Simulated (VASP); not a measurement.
OSZICAR of a VASP run on In31P31:

**OSZICAR**
```
...
RMM:   5    -0.244748983146E+03    0.16971E-03   -0.56749E-04   638   0.495E-02    0.784E-02
RMM:   6    -0.244748968454E+03    0.14692E-04   -0.55868E-04   638   0.349E-02    0.335E-02
RMM:   7    -0.244748974340E+03   -0.58856E-05   -0.10441E-04   584   0.182E-02    0.213E-02
RMM:   8    -0.244748960840E+03    0.13499E-04   -0.64321E-05   496   0.109E-02    0.179E-02
RMM:   9    -0.244748957698E+03    0.31429E-05   -0.19767E-05   411   0.697E-03
   5 F= -.24474896E+03 E0= -.24473512E+03  d E =-.431431E-01  mag=     2.0000
       N       E                     dE             d eps       ncg     rms          rms(c)
DAV:   1    -0.244751660497E+03   -0.26997E-02   -0.86820E+00   632   0.463E+00    0.146E+00
RMM:   2    -0.244795264936E+03   -0.43604E-01   -0.53856E-01   632   0.144E+00    0.327E-01
RMM:   3    -0.244806193207E+03   -0.10928E-01   -0.11436E-01   662   0.681E-01    0.412E-01
RMM:   4    -0.244806642301E+03   -0.44909E-03   -0.16852E-02   694   0.288E-01    0.396E-01
RMM:   5    -0.244805375558E+03    0.12667E-02   -0.42962E-03   637   0.135E-01    0.236E-01
RMM:   6    -0.244805232117E+03    0.14344E-03   -0.31865E-03   637   0.894E-02    0.948E-02
RMM:   7    -0.244805269899E+03   -0.37781E-04   -0.67844E-04   683   0.462E-02    0.504E-02
RMM:   8    -0.244805233568E+03    0.36330E-04   -0.21262E-04   619   0.244E-02    0.345E-02
RMM:   9    -0.244805229052E+03    0.45162E-05   -0.84000E-05   584   0.155E-02
   6 F= -.24480523E+03 E0= -.24479158E+03  d E =-.994144E-01  mag=     2.0000
       N       E                     dE             d eps       ncg     rms          rms(c)
DAV:   1    -0.244836179945E+03   -0.30946E-01   -0.17319E+00   680   0.192E+00    0.520E-01
RMM:   2    -0.244844102106E+03   -0.79222E-02   -0.95420E-02   632   0.572E-01    0.137E-01
RMM:   3    -0.244846265762E+03   -0.21637E-02   -0.21189E-02   677   0.270E-01    0.166E-01
RMM:   4    -0.244846351132E+03   -0.85370E-04   -0.29086E-03   685   0.111E-01    0.157E-01
RMM:   5    -0.244846167856E+03    0.18328E-03   -0.56522E-04   642   0.501E-02    0.120E-01
RMM:   6    -0.244846074608E+03    0.93249E-04   -0.51197E-04   620   0.332E-02    0.535E-02
RMM:   7    -0.244846091510E+03   -0.16902E-04   -0.34358E-04   633   0.243E-02    0.269E-02
RMM:   8    -0.244846084561E+03    0.69492E-05   -0.36379E-05   469   0.116E-02
   7 F= -.24484608E+03 E0= -.24483244E+03  d E =-.408555E-01  mag=     2.0000
       N       E                     dE             d eps       ncg     rms          rms(c)
DAV:   1    -0.244837788978E+03    0.83025E-02   -0.79807E+00   632   0.418E+00    0.130E+00
RMM:   2    -0.244875580466E+03   -0.37791E-01   -0.45857E-01   632   0.123E+00    0.311E-01
RMM:   3    -0.244886400286E+03   -0.10820E-01   -0.10534E-01   683   0.586E-01    0.405E-01
RMM:   4    -0.244886601619E+03   -0.20133E-03   -0.12448E-02   675   0.236E-01    0.393E-01
RMM:   5    -0.244885742917E+03    0.85870E-03   -0.28438E-03   654   0.110E-01    0.320E-01
RMM:   6    -0.244885399076E+03    0.34384E-03   -0.13435E-03   641   0.622E-02    0.185E-01
RMM:   7    -0.244885371874E+03    0.27203E-04   -0.29006E-03   663   0.621E-02    0.925E-02
RMM:   8    -0.244885436906E+03   -0.65033E-04   -0.46780E-04   696   0.324E-02    0.872E-02
RMM:   9    -0.244885316223E+03    0.12068E-03   -0.13771E-04   570   0.167E-02    0.339E-02
RMM:  10    -0.244885315181E+03    0.10424E-05   -0.61398E-04   679   0.246E-02    0.433E-02
RMM:  11    -0.244885293025E+03    0.22156E-04   -0.12920E-04   545   0.139E-02    0.774E-03
RMM:  12    -0.244885297867E+03   -0.48425E-05   -0.22283E-05   427   0.639E-03
   8 F= -.24488530E+03 E0= -.24487178E+03  d E =-.800688E-01  mag=     2.0000
       N       E                     dE             d eps       ncg     rms          rms(c)
DAV:   1    -0.244890793000E+03   -0.55000E-02   -0.19474E+00   648   0.220E+00    0.643E-01
RMM:   2    -0.244900957244E+03   -0.10164E-01   -0.11965E-01   632   0.675E-01    0.151E-01
RMM:   3    -0.244903448581E+03   -0.24913E-02   -0.25157E-02   666   0.320E-01    0.176E-01
RMM:   4    -0.244903522243E+03   -0.73662E-04   -0.35902E-03   682   0.135E-01    0.160E-01
RMM:   5    -0.244903282866E+03    0.23938E-03   -0.81494E-04   635   0.627E-02    0.988E-02
RMM:   6    -0.244903237579E+03    0.45288E-04   -0.57123E-04   633   0.410E-02    0.414E-02
RMM:   7    -0.244903252537E+03   -0.14958E-04   -0.16296E-04   639   0.217E-02    0.203E-02
RMM:   8    -0.244903244021E+03    0.85161E-05   -0.34724E-05   436   0.102E-02
   9 F= -.24490324E+03 E0= -.24488973E+03  d E =-.179462E-01  mag=     2.0000
       N       E                     dE             d eps       ncg     rms          rms(c)
DAV:   1    -0.244901489491E+03    0.17630E-02   -0.74923E-01   696   0.136E+00    0.390E-01
RMM:   2    -0.244905403239E+03   -0.39137E-02   -0.45956E-02   632   0.419E-01    0.926E-02
RMM:   3    -0.244906341149E+03   -0.93791E-03   -0.95229E-03   661   0.198E-01    0.108E-01
RMM:   4    -0.244906373341E+03   -0.32192E-04   -0.13920E-03   687   0.843E-02    0.977E-02
RMM:   5    -0.244906283013E+03    0.90328E-04   -0.30814E-04   634   0.387E-02    0.603E-02
RMM:   6    -0.244906263617E+03    0.19396E-04   -0.22505E-04   621   0.255E-02    0.252E-02
RMM:   7    -0.244906269151E+03   -0.55335E-05   -0.62980E-05   510   0.136E-02
  10 F= -.24490627E+03 E0= -.24489276E+03  d E =-.209713E-01  mag=     2.0000
       N       E                     dE             d eps       ncg     rms          rms(c)
DAV:   1    -0.244909227034E+03   -0.29634E-02   -0.22805E-01   680   0.840E-01    0.280E-01
RMM:   2    -0.244910594974E+03   -0.13679E-02   -0.16561E-02   632   0.268E-01    0.678E-02
RMM:   3    -0.244910902350E+03   -0.30738E-03   -0.33724E-03   673   0.127E-01    0.624E-02
RMM:   4    -0.244910895325E+03    0.70257E-05   -0.46347E-04   657   0.535E-02    0.461E-02
RMM:   5    -0.244910877703E+03    0.17622E-04   -0.17410E-04   633   0.280E-02    0.161E-02
RMM:   6    -0.244910880266E+03   -0.25632E-05   -0.38796E-05   473   0.140E-02
  11 F= -.24491088E+03 E0= -.24489740E+03  d E =-.461112E-02  mag=     2.0000
       N       E                     dE             d eps       ncg     rms          rms(c)
DAV:   1    -0.244910549681E+03    0.32802E-03   -0.87822E-02   704   0.522E-01    0.175E-01
RMM:   2    -0.244911078505E+03   -0.52882E-03   -0.64384E-03   632   0.167E-01    0.432E-02
RMM:   3    -0.244911204814E+03   -0.12631E-03   -0.13668E-03   685   0.797E-02    0.414E-02
RMM:   4    -0.244911197640E+03    0.71742E-05   -0.16437E-04   645   0.323E-02    0.274E-02
RMM:   5    -0.244911193224E+03    0.44157E-05   -0.75327E-05   614   0.179E-02
  12 F= -.24491119E+03 E0= -.24489775E+03  d E =-.492407E-02  mag=     2.0000
       N       E                     dE             d eps       ncg     rms          rms(c)
DAV:   1    -0.244912269559E+03   -0.10719E-02   -0.26907E-01   632   0.911E-01    0.262E-01
RMM:   2    -0.244913659206E+03   -0.13896E-02   -0.17341E-02   632   0.280E-01    0.614E-02
RMM:   3    -0.244914070524E+03   -0.41132E-03   -0.42085E-03   696   0.136E-01    0.794E-02
RMM:   4    -0.244914063989E+03    0.65349E-05   -0.45555E-04   644   0.530E-02    0.610E-02
RMM:   5    -0.244914029957E+03    0.34032E-04   -0.25392E-04   634   0.314E-02    0.232E-02
RMM:   6    -0.244914039937E+03   -0.99809E-05   -0.90092E-05   616   0.177E-02
  13 F= -.24491404E+03 E0= -.24490048E+03  d E =-.284671E-02  mag=     2.0000
       N       E                     dE             d eps       ncg     rms          rms(c)
DAV:   1    -0.244913964281E+03    0.65675E-04   -0.24066E-02   736   0.274E-01    0.849E-02
RMM:   2    -0.244914088482E+03   -0.12420E-03   -0.17130E-03   632   0.865E-02    0.207E-02
RMM:   3    -0.244914134466E+03   -0.45985E-04   -0.46397E-04   703   0.433E-02    0.249E-02
RMM:   4    -0.244914133089E+03    0.13770E-05   -0.44703E-05   524   0.166E-02
  14 F= -.24491413E+03 E0= -.24490056E+03  d E =-.293987E-02  mag=     2.0000
       N       E                     dE             d eps       ncg     rms          rms(c)
DAV:   1    -0.244915028440E+03   -0.89397E-03   -0.12302E-01   632   0.609E-01    0.218E-01
RMM:   2    -0.244915781824E+03   -0.75338E-03   -0.90986E-03   632   0.198E-01    0.524E-02
RMM:   3    -0.244915949281E+03   -0.16746E-03   -0.18884E-03   669   0.931E-02    0.447E-02
RMM:   4    -0.244915956468E+03   -0.71876E-05   -0.29524E-04   671   0.399E-02    0.376E-02
RMM:   5    -0.244915940809E+03    0.15660E-04   -0.10163E-04   621   0.207E-02    0.173E-02
RMM:   6    -0.244915942296E+03   -0.14873E-05   -0.38924E-05   458   0.121E-02
  15 F= -.24491594E+03 E0= -.24490222E+03  d E =-.180921E-02  mag=     2.0000
       N       E                     dE             d eps       ncg     rms          rms(c)
DAV:   1    -0.244915939342E+03    0.14668E-05   -0.34812E-04   736   0.332E-02    0.137E-02
RMM:   2    -0.244915941623E+03   -0.22812E-05   -0.36420E-05   455   0.119E-02    0.503E-03
RMM:   3    -0.244915942361E+03   -0.73827E-06   -0.76950E-06   352   0.593E-03    0.432E-03
RMM:   4    -0.244915942447E+03   -0.85545E-07   -0.14366E-06   325   0.278E-03
  16 F= -.24491594E+03 E0= -.24490222E+03  d E =-.180936E-02  mag=     2.0000
       N       E                     dE             d eps       ncg     rms          rms(c)
DAV:   1    -0.244916401534E+03   -0.45917E-03   -0.57062E-02   632   0.420E-01    0.133E-01
RMM:   2    -0.244916710286E+03   -0.30875E-03   -0.38017E-03   632   0.131E-01    0.322E-02
RMM:   3    -0.244916789430E+03   -0.79144E-04   -0.85802E-04   681   0.624E-02    0.337E-02
RMM:   4    -0.244916789297E+03    0.13321E-06   -0.10737E-04   622   0.254E-02    0.257E-02
RMM:   5    -0.244916783328E+03    0.59684E-05   -0.53754E-05   552   0.146E-02
  17 F= -.24491678E+03 E0= -.24490301E+03  d E =-.840881E-03  mag=     2.0000
```

Which electronic solver shows in the log?

Both blocked Davidson (DAV) and RMM-DIIS (RMM): each ionic step shown in full opens with a Davidson iteration and goes on with RMM-DIIS. The INCAR had ALGO = Fast.

How was spin treated?

Collinear spin (ISPIN = 2): the summary line carries one mag value, 2.00 μB in the cell.

Can the final energy be trusted as converged?

The run converged. It stopped with EDIFF = 1E-5, NELM = 100, NSW = 60 and EDIFFG = -0.03 after 17 ionic steps (PBE GGA, plane waves, VASP's PBE PAW potentials (set 64)). The cell is charged, with a uniform compensating background. The supercell is sampled at Γ alone, which is coarse: total energies, pressure and levels can be off, energies of defects by several tenths of an eV.

The cell is a supercell with a defect, built from InP (zinc blende): vac_In-vac_P, charge -2. The total moment is imposed (NUPDOWN), so this need not be the lowest spin state.
